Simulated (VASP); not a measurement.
Calculation: PBEsol GGA, VASP's PBE PAW potentials (set 64) (plane waves; VASP).

VASP ran on this input.

POSCAR:
```
GaP
3.9620510
  0.9999998933   0.0000000000   0.0000000000
  0.0000000000   0.9999998933   0.0000000000
  0.0000000000   0.0000000000   1.3329976460
Ga P
2 2
Cartesian
  0.0000000000   0.0000000000   0.0000000000
  0.4999999467   0.4999999467   0.6664988230
  0.4999999467   0.0000000000   0.3332494115
  0.0000000000   0.4999999467   0.9997482345
```

KPOINTS:
```
Automatic mesh
0
Gamma
6 6 4
0 0 0
```

### INCAR
```
ALGO=Normal
EDIFF=1E-6
ENCUT=400
GGA=PS
ISIF=2
ISMEAR=0
LASPH=.True.
LCHARG=.False.
LMAXMIX=4
LORBIT=11
LREAL=.False.
LWAVE=.True.
NELM=100
PREC=Accurate
SIGMA=0.05
SYSTEM=GaP
```

**KPOINTS_OPT**
```
k-points along high-symmetry lines
15
Line-mode
Reciprocal
  0.000000   0.000000   0.000000 ! GAMMA
  0.500000   0.500000   0.000000 ! S

  0.000000   0.000000   0.000000 ! GAMMA
  0.000000   0.000000   0.500000 ! Z

  0.000000   0.000000   0.000000 ! GAMMA
  0.500000   0.000000   0.000000 ! X

  0.000000   0.000000   0.000000 ! GAMMA
  0.000000   0.500000   0.000000 ! Y

  0.000000   0.000000   0.000000 ! GAMMA
  0.500000   0.000000   0.500000 ! U

  0.000000   0.000000   0.000000 ! GAMMA
  0.000000   0.500000   0.500000 ! T

  0.500000   0.500000   0.000000 ! S
  0.500000   0.500000   0.500000 ! R

  0.000000   0.000000   0.500000 ! Z
  0.500000   0.500000   0.500000 ! R
```

POTCAR, in this order: Ga_d P (PBE.64 set). Program: vasp_std.

The run wrote:

### OSZICAR
```
       N       E                     dE             d eps       ncg     rms          rms(c)
DAV:   1     0.207337205843E+03    0.20734E+03   -0.15707E+04  1344   0.205E+03
DAV:   2     0.223438746365E+01   -0.20510E+03   -0.20159E+03  1456   0.413E+02
DAV:   3    -0.196210355310E+02   -0.21855E+02   -0.21551E+02  1554   0.116E+02
DAV:   4    -0.203137415878E+02   -0.69271E+00   -0.69175E+00  1760   0.221E+01
DAV:   5    -0.203272364364E+02   -0.13495E-01   -0.13493E-01  1696   0.269E+00    0.566E+00
DAV:   6    -0.198468808834E+02    0.48036E+00   -0.10152E+00  1884   0.159E+01    0.342E+00
DAV:   7    -0.197791480683E+02    0.67733E-01   -0.35740E-01  1544   0.367E+00    0.134E+00
DAV:   8    -0.197749600208E+02    0.41880E-02   -0.62422E-02  1612   0.355E+00    0.204E-01
DAV:   9    -0.197745689261E+02    0.39109E-03   -0.82377E-03  1624   0.174E+00    0.632E-02
DAV:  10    -0.197746309345E+02   -0.62008E-04   -0.87040E-04  1604   0.307E-01    0.303E-02
DAV:  11    -0.197747030504E+02   -0.72116E-04   -0.21331E-04  1734   0.121E-01    0.203E-02
DAV:  12    -0.197746981937E+02    0.48567E-05   -0.26869E-05  1570   0.463E-02    0.168E-02
DAV:  13    -0.197746983878E+02   -0.19410E-06   -0.64468E-07  1028   0.642E-03
   1 F= -.19774698E+02 E0= -.19774698E+02  d E =-.199192E-12
       N       E                     dE             ncg
       N       E                     dE             ncg
       N       E                     dE             ncg
       N       E                     dE             ncg
```

### OUTCAR
```
------------------------ aborting loop because EDIFF is reached ----------------------------------------
  FORCE on cell =-STRESS in cart. coord.  units (eV):
  Direction    XX          YY          ZZ          XY          YZ          ZX
  --------------------------------------------------------------------------------------
  Total       -2.1339566     -2.1339566     -0.1691352      0.0000000      0.0000000      0.0000000
  in kB      -41.2388633    -41.2388633     -3.2685494      0.0000000      0.0000000      0.0000000
  external PRESSURE =     -28.5820920 kB  Pullay stress =       0.0000000 kB
  volume of cell :       82.91
      direct lattice vectors                 reciprocal lattice vectors
     3.962050577  0.000000000  0.000000000     0.252394557  0.000000000  0.000000000
     0.000000000  3.962050577  0.000000000     0.000000000  0.252394557  0.000000000
     0.000000000  0.000000000  5.281404656     0.000000000  0.000000000  0.189343568
  FREE ENERGIE OF THE ION-ELECTRON SYSTEM (eV)
  ---------------------------------------------------
  free  energy   TOTEN  =       -19.7746983878 eV

  energy  without entropy=      -19.7746983878  energy(sigma->0) =      -19.77469839

 total charge

# of ion       s       p       d       tot
------------------------------------------
    1        0.863   0.825  10.007  11.694
    2        0.863   0.825  10.007  11.694
    3        1.020   1.491   0.000   2.511
    4        1.020   1.491   0.000   2.511
--------------------------------------------------
tot          3.766   4.632  20.013  28.411
```
(Selected blocks of OUTCAR.)

The compound is GaP in the zinc blende structure. This cell is a film held at an in-plane strain of +3 % and +3 %.
